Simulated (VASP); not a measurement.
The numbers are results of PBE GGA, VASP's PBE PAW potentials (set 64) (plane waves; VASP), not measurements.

VASP ran on this input.

### KPOINTS
```
Automatic
0
Gamma
1 2 1
0 0 0
```

File POSCAR:
```
Bi2S3
11.4985230
  1.0000000000   0.0000000000   0.0000000000
  0.0000000000   0.3448275922   0.0000000000
  0.0000000000   0.0000000000   0.9626543340
Bi S
8 12
Direct
  0.0175500000   0.2500000000   0.3263400000
  0.9824500000   0.7500000000   0.6736600000
  0.4824500000   0.7500000000   0.8263400000
  0.5175500000   0.2500000000   0.1736600000
  0.1564700000   0.7500000000   0.0326400000
  0.8435300000   0.2500000000   0.9673600000
  0.3435300000   0.2500000000   0.5326400000
  0.6564700000   0.7500000000   0.4673600000
  0.4517900000   0.7500000000   0.3712500000
  0.5482100000   0.2500000000   0.6287500000
  0.0482100000   0.2500000000   0.8712500000
  0.9517900000   0.7500000000   0.1287500000
  0.1216000000   0.7500000000   0.4435500000
  0.8784000000   0.2500000000   0.5564500000
  0.3784000000   0.2500000000   0.9435500000
  0.6216000000   0.7500000000   0.0564500000
  0.7106400000   0.2500000000   0.3086600000
  0.2893600000   0.7500000000   0.6913400000
  0.7893600000   0.7500000000   0.8086600000
  0.2106400000   0.2500000000   0.1913400000
```

### INCAR
```
SYSTEM = Bi2S3
PREC = Accurate
ENCUT = 300
EDIFF = 1E-6
NELM = 100
ALGO = Normal
LREAL = Auto
LASPH = .TRUE.
ISMEAR = 0
SIGMA = 0.01
GGA = PE
LMAXMIX = 4
LWAVE = .FALSE.
LCHARG = .FALSE.
ISIF = 2
```

POTCAR, in this order: Bi_d S (PBE.64 set). Program: vasp_std.

The run wrote:

**OSZICAR**
```
       N       E                     dE             d eps       ncg     rms          rms(c)
DAV:   1     0.182498123344E+04    0.18250E+04   -0.67520E+04   468   0.123E+03
DAV:   2     0.174303829826E+03   -0.16507E+04   -0.15992E+04   500   0.385E+02
DAV:   3    -0.769701493831E+02   -0.25127E+03   -0.24315E+03   560   0.173E+02
DAV:   4    -0.913322890916E+02   -0.14362E+02   -0.14161E+02   536   0.421E+01
DAV:   5    -0.921702196486E+02   -0.83793E+00   -0.83537E+00   688   0.901E+00    0.176E+01
DAV:   6    -0.859459648653E+02    0.62243E+01   -0.13873E+01   584   0.114E+01    0.124E+01
DAV:   7    -0.860467480280E+02   -0.10078E+00   -0.35567E+00   560   0.383E+00    0.676E+00
DAV:   8    -0.860589847984E+02   -0.12237E-01   -0.43508E-01   584   0.277E+00    0.903E-01
DAV:   9    -0.860416903237E+02    0.17294E-01   -0.82905E-02   568   0.113E+00    0.472E-01
DAV:  10    -0.860430234411E+02   -0.13331E-02   -0.13572E-02   600   0.319E-01    0.210E-01
DAV:  11    -0.860437227232E+02   -0.69928E-03   -0.91731E-04   568   0.102E-01    0.124E-01
DAV:  12    -0.860438208692E+02   -0.98146E-04   -0.26048E-04   552   0.565E-02    0.275E-02
DAV:  13    -0.860438690951E+02   -0.48226E-04   -0.69237E-05   536   0.240E-02    0.207E-02
DAV:  14    -0.860438805724E+02   -0.11477E-04   -0.13478E-05   432   0.930E-03    0.936E-03
DAV:  15    -0.860438847308E+02   -0.41584E-05   -0.91866E-06   424   0.108E-02    0.546E-03
DAV:  16    -0.860438848304E+02   -0.99561E-07   -0.10439E-06   344   0.349E-03
   1 F= -.86043885E+02 E0= -.86043885E+02  d E =-.116880E-17
```

**OUTCAR**
```
------------------------ aborting loop because EDIFF is reached ----------------------------------------
  FORCE on cell =-STRESS in cart. coord.  units (eV):
  Direction    XX          YY          ZZ          XY          YZ          ZX
  --------------------------------------------------------------------------------------
  Total        8.7132496     19.2680471      4.5509650      0.0000000      0.0000000      0.0000000
  in kB       27.6625480     61.1715840     14.4482591      0.0000000      0.0000000      0.0000000
  external PRESSURE =      34.4274637 kB  Pullay stress =       0.0000000 kB
  volume of cell :      504.66
      direct lattice vectors                 reciprocal lattice vectors
    11.498523000  0.000000000  0.000000000     0.086967691  0.000000000  0.000000000
     0.000000000  3.965008000  0.000000000     0.000000000  0.252206301  0.000000000
     0.000000000  0.000000000 11.069103000     0.000000000  0.000000000  0.090341557
 POSITION                                       TOTAL-FORCE (eV/Angst)
 -----------------------------------------------------------------------------------
      0.20180      0.99125      3.61229         0.028404      0.000000      0.108945
     11.29672      2.97376      7.45681        -0.028404     -0.000000     -0.108945
      5.54746      2.97376      9.14684        -0.028404      0.000000      0.108945
      5.95106      0.99125      1.92226         0.028404      0.000000     -0.108945
      1.79917      2.97376      0.36130         0.317048      0.000000      0.007748
      9.69935      0.99125     10.70781        -0.317048     -0.000000     -0.007748
      3.95009      0.99125      5.89585        -0.317048     -0.000000      0.007748
      7.54844      2.97376      5.17326         0.317048      0.000000     -0.007748
      5.19492      2.97376      4.10940        -0.240574      0.000000     -0.141006
      6.30361      0.99125      6.95970         0.240574     -0.000000      0.141006
      0.55434      0.99125      9.64396         0.240574     -0.000000     -0.141006
     10.94418      2.97376      1.42515        -0.240574     -0.000000      0.141006
      1.39822      2.97376      4.90970         0.186747      0.000000      0.048419
     10.10030      0.99125      6.15940        -0.186747     -0.000000     -0.048419
      4.35104      0.99125     10.44425        -0.186747      0.000000      0.048419
      7.14748      2.97376      0.62485         0.186747     -0.000000     -0.048419
      8.17131      0.99125      3.41659         0.079093     -0.000000      0.183995
      3.32721      2.97376      7.65251        -0.079093     -0.000000     -0.183995
      9.07647      2.97376      8.95114        -0.079093      0.000000      0.183995
      2.42205      0.99125      2.11796         0.079093      0.000000     -0.183995
 -----------------------------------------------------------------------------------
    total drift:                               -0.000000     -0.000000      0.000000
  FREE ENERGIE OF THE ION-ELECTRON SYSTEM (eV)
  ---------------------------------------------------
  free  energy   TOTEN  =       -86.0438848304 eV

  energy  without entropy=      -86.0438848304  energy(sigma->0) =      -86.04388483
```
(Selected blocks of OUTCAR.)

At this cut-off the stress carries a Pulay error, which pulls relaxed volumes low.

The structure comes from a computed database's Bi2S3 entry (orthorhombic, space group Pnma). The cell was not relaxed at this level. The k-mesh is coarse (spacing up to 0.79 per Å, 2π included), so the numbers may not be converged in it. The run is one of a series of settings (KPOINTS 1×2×1 Γ-centred mesh against the base run), some of them coarse on purpose.
